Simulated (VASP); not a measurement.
These are modified Becke-Johnson potential (mBJ), VASP's LDA PAW potentials (set 64) (plane waves; VASP) values and carry that method's errors.

VASP ran on this input.

KPOINTS:
```
Automatic mesh
0
Gamma
4 5 5
0 0 0
```

File POSCAR:
```
Sn
1
    6.2502117216     0.0000000000     0.0000000000
    0.0000000000     4.6151140815     0.0000000000
    0.0000000000     0.0000000000     4.6544080869
Sn
4
Direct
  0.0007659136   0.0000000000   0.0000000000
  0.2492340864   0.0000000000   0.5000000000
  0.5007659136   0.5000000000   0.5000000000
  0.7492340864   0.5000000000   0.0000000000
```

KPOINTS_OPT:
```
k-points along high-symmetry lines
15
Line-mode
Reciprocal
  0.000000   0.000000   0.000000 ! GAMMA
  0.500000   0.500000   0.000000 ! S

  0.000000   0.000000   0.000000 ! GAMMA
  0.000000   0.000000   0.500000 ! Z

  0.000000   0.000000   0.000000 ! GAMMA
  0.500000   0.000000   0.000000 ! X

  0.000000   0.000000   0.000000 ! GAMMA
  0.000000   0.500000   0.000000 ! Y

  0.000000   0.000000   0.000000 ! GAMMA
  0.500000   0.000000   0.500000 ! U

  0.000000   0.000000   0.000000 ! GAMMA
  0.000000   0.500000   0.500000 ! T

  0.500000   0.500000   0.000000 ! S
  0.500000   0.500000   0.500000 ! R

  0.000000   0.000000   0.500000 ! Z
  0.500000   0.500000   0.500000 ! R
```

### INCAR
```
SYSTEM = Sn
LASPH = T   # aspherical one-centre terms
ENCUT = 400
METAGGA = MBJ
PREC = Accurate
EDIFF = 1E-6   # SCF stop (eV)
LMAXMIX = 4
ISIF = 0
LREAL = F   # projection in real space or not
LWAVE = F
LCHARG = F
ALGO = Normal   # blocked Davidson
NELM = 200   # most electronic steps
ISMEAR = 0
SIGMA = 0.05   # width (eV)
LORBIT = 11   # lm-projected
LMIXTAU = T
```

POTCAR, in this order: Sn_d (LDA.64 set). Program: vasp_std. Read from the step before: WAVECAR.

The resulting files:

**OUTCAR**
```
 ion  position               nearest neighbor table
   1  0.001  0.000  0.000-   4 2.79   4 2.79   2 2.80   2 2.80
   2  0.249  0.000  0.500-   3 2.79   3 2.79   1 2.80   1 2.80
   3  0.501  0.500  0.500-   2 2.79   2 2.79   4 2.80   4 2.80
   4  0.749  0.500  0.000-   1 2.79   1 2.79   3 2.80   3 2.80
  LATTYP: Found a simple orthorhombic cell.
 ALAT       =     4.6151140815
 B/A-ratio  =     1.0085142002
 C/A-ratio  =     1.3542919224
 Subroutine PRICEL returns following result:
  LATTYP: Found a body centered orthorhombic cell.
 ALAT       =     4.6151140815
 B/A-ratio  =     1.0085142002
 C/A-ratio  =     1.3542919224
 Subroutine GETGRP returns: Found  8 space group operations
The static configuration has the point symmetry C_2v.
 The point group associated with its full space group is D_2h.
The dynamic configuration has the point symmetry C_2v.
 Subroutine INISYM returns: Found  8 space group operations
 Subroutine IBZKPT returns following result:
 Found     27 irreducible k-points:

 Following reciprocal coordinates:
            Coordinates               Weight
  0.000000  0.000000  0.000000      1.000000
  0.250000  0.000000  0.000000      2.000000
  0.500000  0.000000  0.000000      1.000000
  0.000000  0.200000  0.000000      2.000000
  0.250000  0.200000  0.000000      4.000000
  0.500000  0.200000  0.000000      2.000000
  0.000000  0.400000  0.000000      2.000000
  0.250000  0.400000  0.000000      4.000000
  0.500000  0.400000  0.000000      2.000000
  0.000000  0.000000  0.200000      2.000000
  0.250000  0.000000  0.200000      4.000000
  0.500000  0.000000  0.200000      2.000000
  0.000000  0.200000  0.200000      4.000000
  0.250000  0.200000  0.200000      8.000000
  0.500000  0.200000  0.200000      4.000000
  0.000000  0.400000  0.200000      4.000000
  0.250000  0.400000  0.200000      8.000000
  0.500000  0.400000  0.200000      4.000000
  0.000000  0.000000  0.400000      2.000000
  0.250000  0.000000  0.400000      4.000000
  0.500000  0.000000  0.400000      2.000000
  0.000000  0.200000  0.400000      4.000000
  0.250000  0.200000  0.400000      8.000000
  0.500000  0.200000  0.400000      4.000000
  0.000000  0.400000  0.400000      4.000000
  0.250000  0.400000  0.400000      8.000000
  0.500000  0.400000  0.400000      4.000000
   k-points           NKPTS =     27   k-points in BZ     NKDIM =     27   number of bands    NBANDS=     33
   number of dos      NEDOS =    301   number of ions     NIONS =      4
   total plane-waves  NPLWV =  37800
   dimension x,y,z NGX =    42 NGY =   30 NGZ =   30
   dimension x,y,z NGXF=    84 NGYF=   60 NGZF=   60
   ions per type =               4
   PREC   = accura    normal or accurate (medium, high low for compatibility)
   ISTART =      1    job   : 0-new  1-cont  2-samecut
   ICHARG =      0    charge: 1-file 2-atom 10-const
   ISPIN  =      1    spin polarized calculation?
   LNONCOLLINEAR =      F non collinear calculations
   LSORBIT =      F    spin-orbit coupling
   INIWAV =      1    electr: 0-lowe 1-rand  2-diag
   ENCUT  =  400.0 eV  29.40 Ry    5.42 a.u.  10.19  7.53  7.59*2*pi/ulx,y,z
   NELM   =    200;   NELMIN=  2; NELMDL=  0     # of ELM steps
   EDIFF  = 0.1E-05   stopping-criterion for ELM
   LREAL  =      F    real-space projection
   NLSPLINE    = F    spline interpolate recip. space projectors
   LMAXMIX     =    4 max onsite mixed and CHGCAR
   VOSKOWN=      0    Vosko Wilk Nusair interpolation
   EDIFFG = 0.1E-04   stopping-criterion for IOM
   NSW    =      0    number of steps for IOM
   NBLOCK =      1;   KBLOCK =      1    inner block; outer block
   IBRION =     -1    ionic relax: 0-MD 1-quasi-New 2-CG
...
```

**OSZICAR**
```
       N       E                     dE             d eps       ncg     rms          rms(c)
DAV:   1    -0.316806796685E+03   -0.31681E+03   -0.33443E+00  2411   0.211E+01    0.175E+00
DAV:   2    -0.317026650971E+03   -0.21985E+00   -0.15894E+00  1786   0.756E+00    0.225E+00
DAV:   3    -0.316892322490E+03    0.13433E+00   -0.97969E-02  2707   0.177E+00    0.215E+00
DAV:   4    -0.315910072629E+03    0.98225E+00   -0.86253E-01  2041   0.761E+00    0.544E-01
DAV:   5    -0.315922637252E+03   -0.12565E-01   -0.62788E-01  1982   0.631E+00    0.486E-01
DAV:   6    -0.315601162937E+03    0.32147E+00   -0.13513E-01  1798   0.323E+00    0.316E-01
DAV:   7    -0.315623314281E+03   -0.22151E-01   -0.43938E-03  1824   0.569E-01    0.246E-01
DAV:   8    -0.315616516780E+03    0.67975E-02   -0.22300E-04  3127   0.783E-02    0.241E-01
DAV:   9    -0.315622709270E+03   -0.61925E-02   -0.16566E-04  2177   0.148E-01    0.217E-01
DAV:  10    -0.315586430384E+03    0.36279E-01   -0.76985E-03  2137   0.860E-01    0.846E-02
DAV:  11    -0.315595801239E+03   -0.93709E-02   -0.18936E-03  1818   0.216E-01    0.693E-02
DAV:  12    -0.315589962848E+03    0.58384E-02   -0.16405E-04  2272   0.923E-02    0.762E-02
DAV:  13    -0.315566592902E+03    0.23370E-01   -0.66826E-04  1858   0.104E-01    0.448E-02
DAV:  14    -0.315584695026E+03   -0.18102E-01   -0.80462E-04  1962   0.292E-01    0.324E-02
DAV:  15    -0.315586580424E+03   -0.18854E-02   -0.51635E-05  1979   0.824E-02    0.194E-02
DAV:  16    -0.315584745419E+03    0.18350E-02   -0.38745E-05  1873   0.507E-02    0.888E-03
DAV:  17    -0.315590662542E+03   -0.59171E-02   -0.19462E-05  1757   0.233E-02    0.606E-03
DAV:  18    -0.315591253599E+03   -0.59106E-03   -0.12818E-05  1681   0.269E-02    0.405E-03
DAV:  19    -0.315592504982E+03   -0.12514E-02   -0.32358E-06  1571   0.141E-02    0.426E-03
DAV:  20    -0.315592062144E+03    0.44284E-03   -0.40700E-07   974   0.838E-03    0.268E-03
DAV:  21    -0.315592692779E+03   -0.63064E-03   -0.27780E-07   952   0.644E-03    0.362E-03
DAV:  22    -0.315591795629E+03    0.89715E-03   -0.15899E-07   951   0.509E-03    0.183E-03
DAV:  23    -0.315591286229E+03    0.50940E-03   -0.23281E-07   950   0.369E-03    0.543E-04
DAV:  24    -0.315591100637E+03    0.18559E-03   -0.24070E-08   948   0.126E-03    0.254E-04
DAV:  25    -0.315591116627E+03   -0.15990E-04   -0.58247E-09   948   0.741E-04    0.244E-04
DAV:  26    -0.315591135474E+03   -0.18847E-04   -0.28443E-09   948   0.407E-04    0.237E-04
DAV:  27    -0.315591086764E+03    0.48710E-04   -0.64132E-09   948   0.636E-04    0.892E-05
DAV:  28    -0.315591073500E+03    0.13264E-04   -0.34923E-09   948   0.722E-04    0.110E-04
DAV:  29    -0.315591044563E+03    0.28937E-04   -0.12430E-09   948   0.321E-04    0.655E-05
DAV:  30    -0.315591038528E+03    0.60352E-05   -0.47409E-10   948   0.164E-04    0.569E-05
DAV:  31    -0.315591038531E+03   -0.31232E-08   -0.20521E-10   948   0.979E-05
   1 F= -.31559104E+03 E0= -.31559104E+03  d E =-.938143E-07
       N       E                     dE             ncg
       N       E                     dE             ncg
       N       E                     dE             ncg
       N       E                     dE             ncg
       N       E                     dE             ncg
```

File OUTCAR:
```
------------------------ aborting loop because EDIFF is reached ----------------------------------------
  volume of cell :      134.26
      direct lattice vectors                 reciprocal lattice vectors
     6.250211722  0.000000000  0.000000000     0.159994580  0.000000000  0.000000000
     0.000000000  4.615114081  0.000000000     0.000000000  0.216679367  0.000000000
     0.000000000  0.000000000  4.654408087     0.000000000  0.000000000  0.214850091
 POSITION                                       TOTAL-FORCE (eV/Angst)
 -----------------------------------------------------------------------------------
      0.00479      0.00000      0.00000        -0.037980     -0.000000      0.000000
      1.55777      0.00000      2.32720         0.037980      0.000000     -0.000000
      3.12989      2.30756      2.32720        -0.037980     -0.000000      0.000000
      4.68287      2.30756      0.00000         0.037980     -0.000000     -0.000000
 -----------------------------------------------------------------------------------
    total drift:                                0.000000     -0.000000      0.000000
  FREE ENERGIE OF THE ION-ELECTRON SYSTEM (eV)
  ---------------------------------------------------
  free  energy   TOTEN  =      -315.5910385309 eV

  energy  without entropy=     -315.5910384371  energy(sigma->0) =     -315.59103848

     CMBJ =    1.0000

     CMBJA=   -0.0120

     CMBJB=    1.0230

     CMBJE=    0.5000

    CMBJ =    1.1977

 total charge

# of ion       s       p       d       tot
------------------------------------------
    1        1.046   1.275   9.964  12.285
    2        1.046   1.275   9.964  12.285
    3        1.046   1.275   9.964  12.285
    4        1.046   1.275   9.964  12.285
--------------------------------------------------
tot          4.184   5.100  39.855  49.139
```
(Selected blocks of OUTCAR.)

**OUTCAR**
```
 val. band max:        5.8403989289   @ k =   0.0000   0.0000   0.0000

 cond. band min:       6.1353886612   @ k =   0.0000   0.0000   0.0000


 Fermi energy:         5.9878948273

 k-point     1 :       0.0000    0.0000    0.0000
  band No.  band energies     occupation
      1     -16.4630      2.00000
      2     -16.4556      2.00000
      3     -16.4306      2.00000
      4     -16.4191      2.00000
      5     -16.4085      2.00000
      6     -16.3279      2.00000
      7     -16.3250      2.00000
      8     -16.3083      2.00000
      9     -16.3060      2.00000
     10     -16.1590      2.00000
     11     -16.1587      2.00000
     12     -16.1201      2.00000
     13     -16.1126      2.00000
     14     -16.0618      2.00000
     15     -16.0523      2.00000
     16     -16.0265      2.00000
     17     -16.0250      2.00000
     18     -15.9975      2.00000
     19     -15.9894      2.00000
     20     -15.9836      2.00000
     21      -4.7368      2.00000
     22      -1.4815      2.00000
     23      -1.4520      2.00000
     24       3.1740      2.00000
     25       3.2543      2.00000
     26       5.7732      2.00000
     27       5.7744      2.00000
     28       5.8404      1.99997
     29       6.1354      0.00003
     30       6.7584      0.00000
     31       6.8717      0.00000
     32       8.0298      0.00000
     33       8.1811      0.00000

 k-point     2 :       0.2500    0.0000    0.0000
  band No.  band energies     occupation
      1     -16.4572      2.00000
      2     -16.4495      2.00000
      3     -16.4271      2.00000
      4     -16.4263      2.00000
      5     -16.4164      2.00000
      6     -16.3691      2.00000
      7     -16.3122      2.00000
      8     -16.3072      2.00000
      9     -16.2300      2.00000
     10     -16.2219      2.00000
     11     -16.1870      2.00000
     12     -16.0965      2.00000
     13     -16.0765      2.00000
     14     -16.0554      2.00000
     15     -16.0503      2.00000
...
```

mBJ is a potential without an energy functional, so only the levels count. Unless said otherwise, spin-orbit coupling is left out, though it shifts the bands of the heavy elements here.

The compound is Sn in the diamond structure, grey tin, stable below 13 °C. This cell is strained periodic bulk standing for a (110) film, compressed in plane along its first axis, the cubic [001]. The band edges printed above are those of the 4×5×5 mesh alone: along the KPOINTS_OPT lines the valence band rises to 6.0896 eV on Γ–Y, close to Γ, leaving only 0.046 eV between the bands at the points sampled.
